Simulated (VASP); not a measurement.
# PaC2 (I4/mmm) in VASP: notebook, part 2 of 2

VASP 6.6.1.

**4. Relaxation of shape and atoms at fixed volume, PBEsol, collinear spin (14.70 Å³/atom)**

This run uses another cell than the first one, of 14.70 Å³/atom.

The input, INCAR:

```
SYSTEM = PaC2
  PREC = Accurate
  ENCUT = 600
  EDIFF = 1E-6
  ISMEAR = 0
  SIGMA = 0.05
  LREAL = .False.
  LASPH = .True.
  NELM = 150
  ALGO = Normal
  ISIF = 4
  LWAVE = .False.
  LCHARG = .False.
  ISPIN = 2
  MAGMOM = 0.05 0 0
  LORBIT = 11
  LMAXMIX = 6
  GGA = PS
  IBRION = 2
  NSW = 60
  EDIFFG = -0.04
```

The input, KPOINTS:

```
regular mesh
0
Gamma
  8 8 8
  0 0 0
```

The input, POSCAR:

```
PaC2
1.0
   -1.8904178408      1.8904178408      3.0845070613
    1.8904178408     -1.8904178408      3.0845070613
    1.8904178408      1.8904178408     -3.0845070613
Pa C
1 2
Direct
    0.0000000000      0.0000000000      0.0000000000
    0.3912432200      0.3912432200      0.0000000000
    0.6087567800      0.6087567800      0.0000000000
```

Potentials or basis: VASP PAW PBE potentials, release 64 (Pa, C).

Started as:

```sh
$ cat potpaw_PBE.64/Pa/POTCAR potpaw_PBE.64/C/POTCAR > POTCAR
$ mpirun -np 1 vasp_std > vasp.out
```

OUTCAR:

```text
SYSTEM = PaC2
   PREC = Accurate
   ENCUT = 600
   EDIFF = 1E-6
   ISMEAR = 0
   LREAL = .False.
   LASPH = .True.
   NELM = 150
   ISIF = 4
   ISPIN = 2
   LORBIT = 11
   GGA = PS
   IBRION = 2
   NSW = 60
   EDIFFG = -0.04

 ion  position               nearest neighbor table
   1  0.000  0.000  0.000-   2 2.41   3 2.41   3 2.76   2 2.76   3 2.76   3 2.76   3 2.76   2 2.76
                             2 2.76   2 2.76
   2  0.391  0.391  0.000-   3 1.34   1 2.41   1 2.76   1 2.76   1 2.76   1 2.76
   3  0.609  0.609  0.000-   2 1.34   1 2.41   1 2.76   1 2.76   1 2.76   1 2.76

  LATTYP: Found a body centered tetragonal cell.
 ALAT       =     3.7808356816
 C/A-ratio  =     1.6316535925

  Lattice vectors:

 A1 = (  -1.8904178408,   1.8904178408,   3.0845070613)
 A2 = (   1.8904178408,  -1.8904178408,   3.0845070613)
 A3 = (   1.8904178408,   1.8904178408,  -3.0845070613)

Analysis of symmetry for initial positions (statically):
=====================================================================
 Subroutine PRICEL returns:
 Original cell was already a primitive cell.

 Routine SETGRP: Setting up the symmetry group for a
 body centered tetragonal supercell.

 Subroutine GETGRP returns: Found 16 space group operations
 (whereof 16 operations were pure point group operations)
 out of a pool of 16 trial point group operations.

The static configuration has the point symmetry D_4h.

Analysis of symmetry for dynamics (positions and initial velocities):
=====================================================================
 Subroutine PRICEL returns:
 Original cell was already a primitive cell.

 Routine SETGRP: Setting up the symmetry group for a
 body centered tetragonal supercell.

 Subroutine GETGRP returns: Found 16 space group operations
 (whereof 16 operations were pure point group operations)
 out of a pool of 16 trial point group operations.

The dynamic configuration has the point symmetry D_4h.
[... 166 lines left out ...]

  energy without entropy =      -30.04736213  energy(sigma->0) =      -30.04941243

------------------------ aborting loop because EDIFF is reached ----------------------------------------

  FORCE on cell =-STRESS in cart. coord.  units (eV):
  Direction    XX          YY          ZZ          XY          YZ          ZX
  --------------------------------------------------------------------------------------
  -------------------------------------------------------------------------------------
  Total       -5.3306782     -5.3306782     -2.7445706      0.0000000     -0.0000000      0.0000000
  in kB     -193.7009165   -193.7009165    -99.7294933      0.0000000     -0.0000000      0.0000000
  external PRESSURE =    -162.3771088 kB  Pullay stress =       0.0000000 kB
[... 182 lines left out ...]
 number of electron      21.0000000 magnetization       0.0003043

 number of electron      21.0000000 magnetization      -0.0002918

 Free energy of the ion-electron system (eV)
  ---------------------------------------------------
  ext. energy  EPLUGINS =         0.00000000
  ---------------------------------------------------
  free energy    TOTEN  =       -30.07085982 eV

  energy without entropy =      -30.06692066  energy(sigma->0) =      -30.06889024

 E-fermi :   8.9828     XC(G=0): -11.6451

 val. band max:        8.9675375923   @ k =   0.1250   0.1250   0.0000
 cond. band min:       8.9829525256   @ k =   0.1250   0.0000   0.0000
 fundamental gap:      0.0154149333
 Fermi energy:         8.9828489476

 spin component 1

 k-point     1 :       0.0000    0.0000    0.0000
  band No.  band energies     occupation
      1     -33.0317      1.00000
      2      -9.1620      1.00000
      3      -9.1620      1.00000
      4      -9.0029      1.00000
      5      -5.8662      1.00000
      6       3.3602      1.00000
      7       3.5959      1.00000
      8       5.6270      1.00000
      9       5.6270      1.00000
     10       7.9300      1.00000
     11       7.9300      1.00000
     12       8.9077      0.98317
     13       9.3362      0.00000
     14      10.4596      0.00000
[... 379 lines left out ...]
      3      -9.5725      1.00000
      4      -9.2768      1.00000
      5      -4.7729      1.00000
      6       1.7403      1.00000
      7       4.5440      1.00000
      8       4.8785      1.00000
      9       6.7991      1.00000
     10       8.1515      1.00000
     11       8.3102      1.00000
     12       9.6685      0.00000
     13       9.9559      0.00000
     14      10.4091      0.00000

 [... further k-points ...]

 spin component 2

 k-point     1 :       0.0000    0.0000    0.0000
  band No.  band energies     occupation
      1     -33.0315      1.00000
      2      -9.1620      1.00000
      3      -9.1620      1.00000
      4      -9.0030      1.00000
      5      -5.8662      1.00000
      6       3.3602      1.00000
      7       3.5958      1.00000
      8       5.6270      1.00000
      9       5.6270      1.00000
     10       7.9299      1.00000
     11       7.9299      1.00000
     12       8.9077      0.98321
     13       9.3364      0.00000
     14      10.4597      0.00000
[... 421 lines left out ...]
  FREE ENERGIE OF THE ION-ELECTRON SYSTEM (eV)
  ---------------------------------------------------
  free  energy   TOTEN  =       -30.0708598185 eV

  energy  without entropy=      -30.0669206624  energy(sigma->0) =      -30.06889024

 reached required accuracy - stopping structural energy minimisation

 total charge

# of ion       s       p       d       f       tot
--------------------------------------------------
    1        2.128   5.958   1.152   1.324  10.562
    2        0.889   1.539   0.000   0.000   2.428
    3        0.889   1.539   0.000   0.000   2.428
--------------------------------------------------
tot          3.907   9.036   1.152   1.324  15.418

 magnetization (x)

# of ion       s       p       d       f       tot
--------------------------------------------------
    1        0.000  -0.000   0.000   0.000   0.000
    2       -0.000   0.000   0.000   0.000  -0.000
    3       -0.000   0.000   0.000   0.000  -0.000
--------------------------------------------------
tot         -0.000  -0.000   0.000   0.000   0.000
```

CONTCAR:

```text
PaC2
   1.00000000000000
    -1.8805340934422834    1.8805340934422834    3.1170154900072942
     1.8805340934422834   -1.8805340934422834    3.1170154900072942
     1.8805340934422834    1.8805340934422834   -3.1170154900072942
  Pa              C
     1     2
Direct
     1.0000000000000000    1.0000000000000000    1.0000000000000000
     0.3902135412475015    0.3902135412475015    0.0000000000000000
     0.6097864587524987    0.6097864587524987    0.0000000000000000

  0.00000000E+00  0.00000000E+00  0.00000000E+00
  0.00000000E+00  0.00000000E+00  0.00000000E+00
  0.00000000E+00  0.00000000E+00  0.00000000E+00
```

Wall time 3.1 min (1 thread of Intel Xeon 6975P-C (Granite Rapids), shared host); peak memory 0.32 GiB.

Results:

* Free energy: -30.0709 eV
* Energy gained by relaxing: 6.5 meV/atom
* Ionic steps: 6
* Pressure after relaxing: -18.7 GPa
* Net moment: 0.00 μB per cell
* Valence electrons inside the program's atomic spheres: Pa 10.56; C 2.43

Step by step:
| step | energy change (eV) | largest force (eV/Å) | pressure (GPa) | volume (Å³) |
| --- | --- | --- | --- | --- |
| 1 | 0.0000 | 1.0171 | -16.24 | 44.09 |
| 2 | 0.1706 | 2.8464 | -24.37 | 44.09 |
| 3 | -0.0176 | 0.2076 | -18.57 | 44.09 |
| 4 | -0.0177 | 0.1504 | -18.46 | 44.09 |
| 5 | -0.0177 | 0.1307 | -18.41 | 44.09 |
| 6 | -0.0194 | 0.0010 | -18.67 | 44.09 |

Final structure:
```
Pa C
1.0
    -1.88053    1.88053    3.11702
     1.88053   -1.88053    3.11702
     1.88053    1.88053   -3.11702
Pa C
1 2
Direct
  0.00000 0.00000 0.00000
  0.39021 0.39021 0.00000
  0.60979 0.60979 0.00000
```

Caveat: the PAW data sets were made with another functional, which shifts forces and pressure a little; spin-orbit coupling is left out, which moves the levels of the heavy elements.

**5. Overview**

| task | cell | k mesh | cutoff (eV) | gap on the mesh (eV) | pressure (GPa) | moment (μB) | largest force (eV/Å) |
| --- | --- | --- | --- | --- | --- | --- | --- |
| single point | a = 3.952 Å, angles 126.3, 126.3, 79.5°, 3 atoms, atomic positions A | 12 × 12 × 12 | 520 | none | 0.2 | 0.00 | 0.12 |
| single point | a = 4.096 Å, angles 125.3, 125.3, 81.0°, 3 atoms, atomic positions B | 8 × 8 × 8 | 520 | none | -18.4 | 0.00 | 0.11 |
| relaxation of shape and atoms at fixed volume | relaxed from a = 4.082 Å, angles 124.8, 124.8, 81.8°, 3 atoms, atomic positions B | 8 × 8 × 8 | 600 | none | -18.7 | 0.00 | - |

Alike in all rows: level PBEsol; potentials or basis VASP PAW PBE potentials, release 64 (Pa, C); spin collinear; smearing gaussian 0.05 eV.

Caveats: the PAW data sets were made with another functional, which shifts forces and pressure a little; spin-orbit coupling is left out, which moves the levels of the heavy elements; the cell stands under tension (at least some runs).

Absolute energies hang on the potentials; compare differences alone.
